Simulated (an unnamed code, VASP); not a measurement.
# PtRh (Pt-Rh stack, (100) layers): VASP beside the unnamed code

Wanted: the spread between two codes on one cell, functional and k mesh. The cell is taken from a series of runs on this material, whose earlier steps may have relaxed, scaled, displaced or heated it; both programs get it as it stands.

Method: plane waves, with VASP 6.6.1 beside it; PBEsol, in the unnamed code.

## (1) The structure

The cell holds 2 atoms: 1 Pt and 1 Rh. Cell: a = 2.605 Å, b = 2.605 Å, c = 27.600 Å, α = 90.0°, β = 90.0°, γ = 90.0°. It derives from PtRh. Vacuum lies along c.

## (2) the unnamed code: zone-centre phonons, PBEsol

The unnamed code runs on its PAW soft_1 files.

Second derivatives magnify differences that forces hide, and they need a tight electronic threshold.

Input file input.yaml:

```yaml
crystal:
  lattice:
    - [2.6054244305, 0.0, 0.0]
    - [0.0, 2.6054244305, 0.0]
    - [0.0, 0.0, 27.599999956]
  atoms:
    - { symbol: Pt, position: [0.0, 0.0, 0.199126581] }
    - { symbol: Rh, position: [0.5, 0.5, 0.2682647241] }
  periodic: [true, true, false]
kpoints:
  mp_grid: { grid: [20, 20, 1] }
hamiltonian:
  xc: pbesol
  pseudopotentials: { kind: paw, paw: { folder: soft_1 }, xc_functional: pbe }
scf:
  occupations: { method: fermi_dirac, width: 0.1 }
output:
  eigenvalues: true
phonons:
  method: dfpt
  qpoints: [[0, 0, 0], [0.0, 0.25, 0.0], [0.0, 0.5, 0.0]]
```

On the command line:

```
dft run input.yaml --threads 4 --pin off --max-ram 12288MiB --backend cpu --events-out ev --progress --plain --runs-dir out
```

Numbers of over 12 decimals in the logs are rounded to 6 here.

The program printed:

```text
Engine: dft, aarch64-unknown-linux-gnu
Pseudopotentials: kind: paw
Pseudopotential: Pt, paw, valence charge 18, recommended cutoff 420 eV (normal), soft_1/Pt.paw
Pseudopotential: Rh, paw, valence charge 17, recommended cutoff 420 eV (normal), soft_1/Rh.paw
Functional definition: PBEsol
  exchange = pbesol_x
  correlation = pbesol_c
Crystal: 2 atoms, lattice volume = 187.355 Å³
Basis set: ecut = 420 eV, 3681 PW (Γ), exchange–correlation on 36×36×384 points (8 copies of the dense FFT grid, shifted against one another)
Bands: 22, of which v1, the nominal top of the filled ones, is band 18 counted from 1 (17 counted from 0)
Symmetry: 8 space group operations
k-points: 66 of 400
Non-local potential: Pt, projectors of the file, l = 0: 3, l = 1: 2, l = 2: 2, l = 3: 1
Non-local potential: Rh, projectors of the file, l = 0: 3, l = 1: 2, l = 2: 2, l = 3: 1
PAW form: soft (Blöchl's): semilocal exchange-correlation on the pseudo side does not see the compensation charge
PAW frozen core: Pt, regenerated for the run's functional, and the local potential with it (the file was generated under x = pbe(κ = 0.804, μ = 0.219515), c = pbe(β = 0.066725))
PAW frozen core: Rh, regenerated for the run's functional, and the local potential with it (the file was generated under x = pbe(κ = 0.804, μ = 0.219515), c = pbe(β = 0.066725))
PAW one-centre angular grid: Pt, 590 points (default); XC on 64 Gauss nodes
PAW one-centre angular grid: Rh, 590 points (default); XC on 64 Gauss nodes
Initial density: superposition of atomic densities (neutral atoms: chi_scale 0, normalization atom)
Initial wavefunctions: pseudopotential atomic-orbital guess
Functional: x = pbesol(κ = 0.804, μ = 0.123457), c = pbesol(β = 0.046)
SCF iter   1: F=—  HF=-18723.015738 eV  |F-HF|=—  |Δ(HF+E_count)|=         —  Δρ=4.02e-2  dr2=5.54e0  ethr=3.10e-3  ⟨swp⟩=13.5  Hψ=12151  notcnv=0
preconditioner: auto → LDOS  [metal: Δε(μ)=0.019 eV  Ē_g=7.090 eV  σ=0.100 eV  W_gap=0.05  n_scr=18 (ndim 8)  ℏωp=11.8 eV  f_vac=0.776  D(μ)=2.75/eV (n_scr^D=14)  β→1.0]
SCF iter   2: F=—  HF=-18723.188826 eV  |F-HF|=—  |Δ(HF+E_count)|=   1.73e-1  Δρ=3.80e-2  dr2=3.49e0  ethr=3.10e-3  ⟨swp⟩=4.1  Hψ=4950  notcnv=0
SCF iter   3: F=—  HF=-18722.071242 eV  |F-HF|=—  |Δ(HF+E_count)|=    1.12e0  Δρ=5.87e-3  dr2=1.09e-1  ethr=3.10e-3  ⟨swp⟩=3.5  Hψ=4426  notcnv=0
SCF iter   4: F=—  HF=-18722.075421 eV  |F-HF|=—  |Δ(HF+E_count)|=   4.18e-3  Δρ=2.12e-3  dr2=1.89e-2  ethr=3.12e-4  ⟨swp⟩=3.5  Hψ=3654  notcnv=0
SCF iter   5: F=—  HF=-18722.073146 eV  |F-HF|=—  |Δ(HF+E_count)|=   2.27e-3  Δρ=6.60e-4  dr2=9.13e-4  ethr=5.39e-5  ⟨swp⟩=3.3  Hψ=2963  notcnv=0
SCF iter   6: F=—  HF=-18722.073382 eV  |F-HF|=—  |Δ(HF+E_count)|=   2.36e-4  Δρ=1.99e-4  dr2=1.12e-4  ethr=2.61e-6  ⟨swp⟩=3.4  Hψ=3389  notcnv=0
SCF iter   7: F=—  HF=-18722.073368 eV  |F-HF|=—  |Δ(HF+E_count)|=   1.37e-5  Δρ=7.34e-5  dr2=7.33e-6  ethr=3.20e-7  ⟨swp⟩=3.0  Hψ=2738  notcnv=0
SCF iter   8: F=—  HF=-18722.073371 eV  |F-HF|=—  |Δ(HF+E_count)|=   2.80e-6  Δρ=3.66e-5  dr2=2.32e-6  ethr=2.09e-8  ⟨swp⟩=3.3  Hψ=3361  notcnv=0
SCF iter   9: F=—  HF=-18722.073376 eV  |F-HF|=—  |Δ(HF+E_count)|=   4.92e-6  Δρ=1.27e-5  dr2=1.23e-7  ethr=6.64e-9  ⟨swp⟩=3.8  Hψ=3003  notcnv=0
SCF iter  10: F=—  HF=-18722.073376 eV  |F-HF|=—  |Δ(HF+E_count)|=   5.17e-8  Δρ=1.33e-6  dr2=6.48e-9  ethr=3.51e-10  ⟨swp⟩=3.3  Hψ=3296  notcnv=0
SCF iter  11: F=—  HF=-18722.073376 eV  |F-HF|=—  |Δ(HF+E_count)|=   1.99e-8  Δρ=5.74e-7  dr2=6.92e-10  ethr=1.85e-11  ⟨swp⟩=4.2  Hψ=3404  notcnv=0
SCF iter  12: F=—  HF=-18722.073376 eV  |F-HF|=—  |Δ(HF+E_count)|=   5.49e-9  Δρ=1.95e-7  dr2=7.48e-11  ethr=1.98e-12  ⟨swp⟩=3.5  Hψ=3223  notcnv=0
SCF iter  13: F=—  HF=-18722.073376 eV  |F-HF|=—  |Δ(HF+E_count)|=   1.79e-9  Δρ=6.58e-8  dr2=1.45e-11  ethr=1.00e-12  ⟨swp⟩=15.1  Hψ=12006  notcnv=0
SCF iter  14: F=-18722.073376 eV  HF=-18722.073376 eV  |F-HF|=8.73e-11  |Δ(HF+E_count)|=  6.48e-10  Δρ=2.23e-8  dr2=9.24e-13  ethr=1.00e-12  ⟨swp⟩=10.7  Hψ=9446  notcnv=0
SCF 1 converged in 14 iterations: F = -18722.073376 eV  dr2 = 9.24e-13
  greatest PAW one-centre occupation: 1.000 electrons in one spin orbital (limit 2), on the Pt atom at site 0 (counted from 0), in its partial waves of l = 0
NSCF: frozen V_eff on 66 k-points
NSCF: frozen V_eff on 121 k-points
DFPT response loops at q = (0, 0, 0) (fractional): preconditioner auto → none (partly filled bands, converged f_vac=0.780); β = 0.50; Broyden in place of MSR1
NSCF: frozen V_eff on 440 k-points
DFPT response loops at q = (0, 0.25, 0) (fractional): mixed as the last ones told, above
NSCF: frozen V_eff on 242 k-points
DFPT response loops at q = (0, 0.5, 0) (fractional): mixed as the last ones told, above
SCF converged after 14 iterations
Free energy (F): -18722.073376 eV
Harris-Foulkes:  -18722.073376 eV  (|F-HF|=8.73e-11)
Internal energy: -18721.963641 eV  (E = F + TS)
E sigma→0 (E₀):  -18722.018508 eV
Entropy (-TS):   -0.109735 eV (-54.868 meV/atom)
Fermi energy:    -5.678136 eV
--- Per-component energies (eV) ---
  E_band       = -1200.061504
  E_kinetic    = 1133.573316
  E_local      = -96144.735577  (includes V_loc(G=0)·N_el)
  E_nonlocal   = 510.117684
  E_hartree    = 47216.530720
  E_xc         = -429.347051
  E_vxc        = -520.451117  (∫ρ·V_xc dr)
  E_paw        = -12887.315956  (= ΣΔE_a)
  E_vpaw       = -611.628426  (= ΣTr[D̂ρ^β])
  E_aug_tail   = 0.001189  (compensation charges beyond the density's cutoff)
  E_ewald      = 41878.648802
  E_core_change = 0.563232  (= ΣΔE_core)
  E_smearing   = -0.109735  (= −TS)
  E_closure    = 0.000000  (closes the sum)
  Σ components = -18722.073376   (vs F -18722.073376, Δ=0.00e0)
--- Band table (eV; the first three rows and the last of 66) ---
  k-point 0: bands = [... 14 lower, -7.7436, -6.6845, -5.8691, -5.2270, -5.2270, -4.9153, -3.9433, -0.2821]
  k-point 1: bands = [... 14 lower, -7.7172, -6.5341, -5.9664, -5.5195, -5.1888, -4.9635, -3.6197, -0.2253]
  k-point 2: bands = [... 14 lower, -7.6939, -6.2082, -6.2020, -6.0323, -5.1562, -5.0637, -3.0027, -0.0559]
  k-point 65: bands = [... 14 lower, -6.1451, -5.7221, -3.9377, -3.7914, -0.0149, -0.0149, 4.8303, 5.0692]
--- Phonons (Γ-DFPT): 4 representative perturbations + reference (Σ response iterations 19) ---
  ASR residual: 3.409e-4 → 0.000e0 eV/Å²; symmetrization residual: 2.132e-5 eV/Å²
  ASR residual per site (eV/Å²): 1.57e-4 3.41e-4
  Γ frequencies (cm⁻¹): 0.00 0.00 0.00 137.13 137.13 186.20
  non-analytic LO–TO correction: not included (Born effective charges unavailable; polar crystals: no LO–TO splitting at Γ)
--- Phonons (arbitrary-q DFPT): 3 explicit q-points ---
  q = [0, 0, 0] (of the zone-centre solve; hermiticity 4.96e-6, symmetrization 2.07e-12): -0.00 -0.00 0.00 137.13 137.13 186.20
  q = [0, 0.25, 0] (6 solved perturbations on 220 of 400 k-point pairs; hermiticity 2.37e-6, symmetrization 1.29e-9): 39.65 51.25 113.28 123.37 166.88 198.53
  q = [0, 0.5, 0] (6 solved perturbations on 121 of 400 k-point pairs; hermiticity 1.97e-6, symmetrization 9.58e-10): 72.15 77.10 114.66 125.24 197.42 211.09
  sum rule: each row above includes the acoustic sum rule's correction from the zone centre's row sums; it moved no ω² by more than (0.95 cm⁻¹)²
```

The job ended after 4.1 min (4 threads of Arm Neoverse V2, shared host; peak memory 2.1 GiB).

(Part 1 of 2 ends here.)

[Lines on the potential files, build, host, timing and source positions are cut from VASP's logs without a mark.]

[Logs are printed without paths, hosts, clocks, repeated set-up lines and the standing remarks that a program may print on its own settings, such as how far it seeks lower states.]

[Hosts, paths, dates, database ids (printed as entryN), source tags and the programs' standing remarks are cut or masked in the printed files.]

[VASP runs that did not converge can be left out without a line of their own.]
